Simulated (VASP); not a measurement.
# TiRh (Pm-3m) in VASP: notebook

The runs below take TiRh through relaxation of cell and atoms, with r2SCAN.

Everything below comes from runs of VASP 6.6.1. Logs are shortened: lines on timing, memory, paths and dates and some standing lists are left out, and cuts for length are marked.

## 1. The crystal as given

Symmetry: Pm-3m, No. 221, cubic system. Conventional cell: a = 3.030 Å, b = 3.030 Å, c = 3.030 Å, α = 90.00°, β = 90.00°, γ = 90.00°. Ti (site symmetry m-3m) is surrounded by 8 Rh at 2.62 Å. Rh (site symmetry m-3m) has 8 Ti at 2.62 Å as nearest neighbours.

The cell was built by a generator and needn't be a form met in nature.

## 2. Relaxation of cell and atoms, r2SCAN

Contents of POSCAR:

```
TiRh
1.0
    3.0300000000      0.0000000000      0.0000000000
    0.0000000000      3.0300000000      0.0000000000
    0.0000000000      0.0000000000      3.0300000000
Ti Rh
1 1
Direct
    0.0000000000      0.0000000000      0.0000000000
    0.5000000000      0.5000000000      0.5000000000
```

Contents of INCAR.step1:

```
PREC = Accurate ; ENCUT = 600
ISMEAR = 1 ; SIGMA = 0.1
LREAL = F ; LASPH = T
NELM = 60 ; GGA = PE
ALGO = Normal ; EDIFF = 1E-4
LWAVE = T ; LCHARG = F
```

Contents of INCAR.step2:

```
PREC = Accurate ; ENCUT = 600
EDIFF = 1E-7 ; ISMEAR = 1
SIGMA = 0.1 ; LREAL = F
LASPH = T ; NELM = 60
ALGO = Normal ; ISIF = 3
LWAVE = F ; LCHARG = F
METAGGA = R2SCAN ; LMIXTAU = T
IBRION = 2 ; NSW = 60
EDIFFG = -0.02 ; ISTART = 1
```

Contents of KPOINTS:

```
regular mesh
0
Gamma
  7 7 7
```

Potentials or basis: VASP PAW PBE potentials, release 64 (Ti_sv, Rh_pv).

Launch:

```sh
cat potpaw_PBE.64/Ti_sv/POTCAR potpaw_PBE.64/Rh_pv/POTCAR > POTCAR
cp INCAR.step1 INCAR
mpirun -np 1 vasp_std > vasp.out
cp INCAR.step2 INCAR
mpirun -np 1 vasp_std > vasp.out
```

OUTCAR:

```text
PREC = Accurate
   ENCUT = 600
   EDIFF = 1E-7
   ISMEAR = 1
   LREAL = F
   LASPH = T
   NELM = 60
   ISIF = 3
   METAGGA = R2SCAN
   IBRION = 2
   NSW = 60
   EDIFFG = -0.02
   ISTART = 1

 ion  position               nearest neighbor table
   1  0.000  0.000  0.000-   2 2.62   2 2.62   2 2.62   2 2.62   2 2.62   2 2.62   2 2.62   2 2.62

   2  0.500  0.500  0.500-   1 2.62   1 2.62   1 2.62   1 2.62   1 2.62   1 2.62   1 2.62   1 2.62

  LATTYP: Found a simple cubic cell.
 ALAT       =     3.0300000000

  Lattice vectors:

 A1 = (   3.0300000000,   0.0000000000,   0.0000000000)
 A2 = (   0.0000000000,   3.0300000000,   0.0000000000)
 A3 = (   0.0000000000,   0.0000000000,   3.0300000000)

Analysis of symmetry for initial positions (statically):
=====================================================================
 Subroutine PRICEL returns:
 Original cell was already a primitive cell.

 Routine SETGRP: Setting up the symmetry group for a
 simple cubic supercell.

 Subroutine GETGRP returns: Found 48 space group operations
 (whereof 48 operations were pure point group operations)
 out of a pool of 48 trial point group operations.

The static configuration has the point symmetry O_h .

Analysis of symmetry for dynamics (positions and initial velocities):
=====================================================================
 Subroutine PRICEL returns:
 Original cell was already a primitive cell.

 Routine SETGRP: Setting up the symmetry group for a
 simple cubic supercell.

 Subroutine GETGRP returns: Found 48 space group operations
 (whereof 48 operations were pure point group operations)
 out of a pool of 48 trial point group operations.

The dynamic configuration has the point symmetry O_h .

 Subroutine INISYM returns: Found 48 space group operations
 (whereof 48 operations are pure point group operations),
 and found     1 'primitive' translations

----------------------------------------------------------------------------------------

                                     Primitive cell

  volume of cell :      27.8181

  direct lattice vectors                    reciprocal lattice vectors
     3.030000000  0.000000000  0.000000000     0.330033003  0.000000000  0.000000000
     0.000000000  3.030000000  0.000000000     0.000000000  0.330033003  0.000000000
     0.000000000  0.000000000  3.030000000     0.000000000  0.000000000  0.330033003

  length of vectors
     3.030000000  3.030000000  3.030000000     0.330033003  0.330033003  0.330033003
[... 82 lines left out ...]
   ISIF   =      3    stress and relaxation
   ISYM   =      2    0-nonsym 1-usesym 2-fastsym
   POTIM  = 0.5000    time-step for ionic-motion
   TEBEG  =    0.0;   TEEND  =   0.0 temperature during run
   PSTRESS=    0.0 pullay stress
   NELECT =      27.0000    total number of electrons
   NUPDOWN=      -1.0000    fix difference up-down
   EMIN   =  10.00;   EMAX   =-10.00  energy-range for DOS
   EFERMI =   0.00;   METHOD = LEGACY
   ISMEAR =     1;   SIGMA  =   0.10  broadening in eV -4-tet -1-fermi 0-gaus
   EFERMI_NEDOS =   21; number of points for ismear=-14 and -15
   IALGO  =     38    algorithm
   IMIX   =      4    mixing-type and parameters
     AMIX     =   0.40;   BMIX     =  1.00
     AMIX_MAG =   1.60;   BMIX_MAG =  1.00
  volume/ion in A,a.u.               =      13.91        93.86
  Fermi-wavevector in a.u.,A,eV,Ry     =   1.620890  3.063037 35.746360  2.627283
  Thomas-Fermi vector in A             =   2.714755
   LORBIT       =      0    0 simple, 1 ext, 2 COOP (PROOUT), +10 PAW based schemes
   METAGGA = R2SCAN    functional components
   LHFCALC =     F    Hartree Fock is set to
   AEXX    =    0.0000 exact exchange contribution
   IVDW    =     0    specifies the selected vdW correction
   LEPSILON=     F    determine dielectric tensor
   LRPA    =     F    only Hartree local field effects (RPA)
 conjugate gradient relaxation of ions
 non-spin polarized calculation
 Methfessel and Paxton  Order N= 1 SIGMA  =   0.10
  energy-cutoff  :      600.00
  volume of cell :       27.82
 maximum number of plane-waves:       940
   NGX = 13   NGY = 13   NGZ = 13

--------------------------------------- Ionic step        1  -------------------------------------------

 number of electron      27.0000000 magnetization

 Free energy of the ion-electron system (eV)
  ---------------------------------------------------
  ext. energy  EPLUGINS =         0.00000000
  ---------------------------------------------------
  free energy    TOTEN  =       -38.54784056 eV

  energy without entropy =      -38.54423931  energy(sigma->0) =      -38.54664014

------------------------ aborting loop because EDIFF is reached ----------------------------------------

  FORCE on cell =-STRESS in cart. coord.  units (eV):
  Direction    XX          YY          ZZ          XY          YZ          ZX
  --------------------------------------------------------------------------------------
  -------------------------------------------------------------------------------------
  Total        2.3953874      2.3953874      2.3953874     -0.0000000     -0.0000000      0.0000000
  in kB      137.9616722    137.9616722    137.9616722     -0.0000000     -0.0000000      0.0000000
  external PRESSURE =     137.9616722 kB  Pullay stress =       0.0000000 kB
[... 23 lines left out ...]
--------------------------------------- Ionic step        2  -------------------------------------------

 number of electron      26.9999992 magnetization

 E-fermi :   9.5311     XC(G=0): -13.3550

 val. band max:        9.4924123646   @ k =   0.4286   0.2857   0.2857
 cond. band min:       9.5331414806   @ k =   0.4286   0.1429   0.1429
 fundamental gap:      0.0407291161
 Fermi energy:         9.5310976918

 k-point     1 :       0.0000    0.0000    0.0000
  band No.  band energies     occupation
      1     -50.7075      2.00000
      2     -38.5639      2.00000
      3     -38.5639      2.00000
      4     -38.5639      2.00000
      5     -25.7977      2.00000
      6     -25.7977      2.00000
[... 460 lines left out ...]
--------------------------------------- Ionic step        4  -------------------------------------------

 number of electron      27.0000016 magnetization

 Free energy of the ion-electron system (eV)
  ---------------------------------------------------
  ext. energy  EPLUGINS =         0.00000000
  ---------------------------------------------------
  free energy    TOTEN  =       -38.61892874 eV

  energy without entropy =      -38.61380847  energy(sigma->0) =      -38.61722198

 E-fermi :  11.0981     XC(G=0): -14.0176

 val. band max:       11.0892049234   @ k =   0.4286   0.2857   0.2857
 cond. band min:      11.1170168931   @ k =   0.2857   0.1429   0.0000
 fundamental gap:      0.0278119697
 Fermi energy:        11.0980743353

 k-point     1 :       0.0000    0.0000    0.0000
  band No.  band energies     occupation
      1     -48.9478      2.00000
      2     -37.3320      2.00000
      3     -37.3320      2.00000
      4     -37.3320      2.00000
      5     -24.0328      2.00000
      6     -24.0328      2.00000
[... 418 lines left out ...]
  FREE ENERGIE OF THE ION-ELECTRON SYSTEM (eV)
  ---------------------------------------------------
  free  energy   TOTEN  =       -38.6189287387 eV

  energy  without entropy=      -38.6138084745  energy(sigma->0) =      -38.61722198

 reached required accuracy - stopping structural energy minimisation
```

OSZICAR.step1:

```text
N       E                     dE             d eps       ncg     rms          rms(c)
DAV:   1     0.314809610578E+03    0.31481E+03   -0.17242E+04   680   0.213E+03
DAV:   2    -0.119173183934E+01   -0.31600E+03   -0.31303E+03   700   0.562E+02
DAV:   3    -0.178438194184E+02   -0.16652E+02   -0.16423E+02  1022   0.124E+02
DAV:   4    -0.182525278006E+02   -0.40871E+00   -0.40455E+00   807   0.174E+01
DAV:   5    -0.182671649486E+02   -0.14637E-01   -0.14616E-01   997   0.257E+00    0.134E+01
DAV:   6    -0.173797839007E+02    0.88738E+00   -0.18416E+01   862   0.351E+01    0.110E+01
DAV:   7    -0.165995893331E+02    0.78019E+00   -0.13491E+01   899   0.247E+01    0.412E+00
DAV:   8    -0.164018956415E+02    0.19769E+00   -0.12285E+00   951   0.903E+00    0.133E+00
DAV:   9    -0.164092248821E+02   -0.73292E-02   -0.47067E-02   854   0.186E+00    0.577E-01
DAV:  10    -0.164092218560E+02    0.30261E-05   -0.14679E-02   863   0.111E+00    0.106E-01
DAV:  11    -0.164092171299E+02    0.47261E-05   -0.53856E-04   715   0.212E-01
   1 F= -.16409217E+02 E0= -.16408048E+02  d E =-.350709E-02
```

Wall time 62 s (1 thread of Intel Xeon 6975P-C (Granite Rapids), shared host); peak memory 0.15 GiB.

Results:

* Free energy: -38.6189 eV
* Relaxed volume: 14.78 Å³/atom
* Relaxed cell: a = 3.092 Å, b = 3.092 Å, c = 3.092 Å, α = 90.00°, β = 90.00°, γ = 90.00°
* Space group after relaxing (to 0.05 Å): Pm-3m (No. 221)
* Energy gained by relaxing: 35.5 meV/atom
* Ionic steps: 4
* Pressure after relaxing: -0.1 GPa
* Band gap on the k mesh: none (metal or under the smearing width)

Step by step:
| step | energy change (eV) | largest force (eV/Å) | pressure (GPa) | volume (Å³) |
| --- | --- | --- | --- | --- |
| 1 | 0.0000 | 0.0000 | 13.80 | 27.82 |
| 2 | 0.1241 | 0.0000 | -16.90 | 32.92 |
| 3 | -0.0710 | 0.0000 | -0.39 | 29.62 |
| 4 | -0.0711 | 0.0000 | -0.07 | 29.57 |

Final structure:
```yaml
crystal:
  lattice:
    - [3.09226, 0.00000, 0.00000]
    - [0.00000, 3.09226, 0.00000]
    - [0.00000, 0.00000, 3.09226]
  atoms:
    - { symbol: Ti, position: [0.00000, 0.00000, 0.00000] }
    - { symbol: Rh, position: [0.50000, 0.50000, 0.50000] }
```

Caveat: the PAW data sets were made with another functional, which shifts forces and pressure a little.

## 3. Relaxation of cell and atoms, r2SCAN, target pressure 5 GPa, at which the enthalpy is minimised

POSCAR is that of step 2.

Contents of INCAR.step1:

```
SYSTEM = TiRh
  PREC = Accurate
  ENCUT = 600
  ISMEAR = 1
  SIGMA = 0.1
  LREAL = .False.
  LASPH = .True.
  NELM = 60
  GGA = PE
  ALGO = Normal
  EDIFF = 1E-4
  LWAVE = .True.
  LCHARG = .False.
```

Contents of INCAR.step2:

```
SYSTEM = TiRh
  PREC = Accurate
  ENCUT = 600
  EDIFF = 1E-6
  ISMEAR = 1
  SIGMA = 0.1
  LREAL = .False.
  LASPH = .True.
  NELM = 60
  ALGO = Normal
  ISIF = 3
  LWAVE = .False.
  LCHARG = .False.
  METAGGA = R2SCAN
  LMIXTAU = .True.
  IBRION = 2
  NSW = 60
  EDIFFG = -0.02
  PSTRESS = 50.0
  ISTART = 1
```

Contents of KPOINTS:

```
Automatic mesh
0
Gamma
  7 7 7
  0 0 0
```

Potentials or basis: VASP PAW PBE potentials, release 64 (Ti_sv, Rh_pv).

Launch:

```sh
cat potpaw_PBE.64/Ti_sv/POTCAR potpaw_PBE.64/Rh_pv/POTCAR > POTCAR
cp INCAR.step1 INCAR
mpirun -np 1 vasp_std > vasp.out
cp INCAR.step2 INCAR
mpirun -np 1 vasp_std > vasp.out
```

It took 44 s on 1 thread of Intel Xeon 6975P-C (Granite Rapids), shared host; peak memory 0.15 GiB.

The run converged. Its results:

| Item | Value |
| --- | --- |
| Free energy | -38.6090 eV |
| Relaxed volume | 14.44 Å³/atom |
| Relaxed cell | a = 3.068 Å, b = 3.068 Å, c = 3.068 Å, α = 90.00°, β = 90.00°, γ = 90.00° |
| Space group after relaxing (to 0.05 Å) | Pm-3m (No. 221) |
| Energy change on relaxing (the enthalpy is what falls) | -30.6 meV/atom |
| Ionic steps | 3 |
| Pressure after relaxing | 4.8 GPa |
| Band gap on the k mesh | none (metal or under the smearing width) |

The path:
```
step  energy change (eV)  largest force (eV/Å)  pressure (GPa)  volume (Å³)
   1              0.0000                0.0000           13.78        27.82
   2             -0.0312                0.0000           -8.51        31.00
   3             -0.0612                0.0000            4.84        28.89
```

Final structure:
```
CELL_PARAMETERS angstrom
3.06839 0.00000 0.00000
0.00000 3.06839 0.00000
0.00000 0.00000 3.06839
ATOMIC_POSITIONS crystal
Ti 0.00000 0.00000 0.00000
Rh 0.50000 0.50000 0.50000
```

Levels at points of the mesh, in eV from the Fermi level:
```tsv
k point	band 10	band 11	band 12	band 13	band 14	band 15	band 16	band 17
(0.00, 0.00, 0.00)	-5.86	-2.72	-2.72	-2.72	0.83	0.83	2.64	2.64
```

Caveat: the cell is relaxed towards a set pressure, so the enthalpy falls and the energy may rise; the PAW data sets were made with another functional, which shifts forces and pressure a little.

(Continued in part 2 of 2.)
